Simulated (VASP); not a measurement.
Here is the system:

```
Os
1.0
    2.72300     0.00000     0.00000
   -1.36150     2.35819     0.00000
    0.00000     0.00000     8.76128
Os
4
Direct
  0.01802   0.99857   0.99969
  0.99018   0.00573   0.50599
  0.32346   0.65794   0.24801
  0.66834   0.33776   0.74630
```

Calculation: PBE GGA, VASP's PBE PAW potentials (set 64) (plane waves; VASP). Run with 300 eV cut-off, 7×7×2 Γ-centred mesh, Gaussian smearing of 0.10 eV, potentials Os.

At this cut-off the stress carries a Pulay error, which pulls relaxed volumes low.

Problem. Give the force on each atom (eV/Å).

Solution. 
```tsv
atom	Fx	Fy	Fz
Os1	-0.390	-0.007	-0.024
Os2	0.227	-0.095	-1.159
Os3	0.201	0.170	0.293
Os4	-0.038	-0.068	0.891
```

Problem. Give the stress tensor in GPa (positive for a compressed cell).

Solution. 
```
 8.03  -0.33  -0.22
-0.33   8.48   0.07
-0.22   0.07   3.86
```
The pressure is its mean diagonal, 6.79 GPa.

The structure was generated: Os was put into an ordered model structure, which need not be its known phase. The cell was not relaxed at this level, atoms are displaced from their ideal sites. The k-mesh is coarse (spacing up to 0.38 per Å, 2π included), so the numbers may not be converged in it. VASP warned that the highest band is occupied, so more bands are needed.
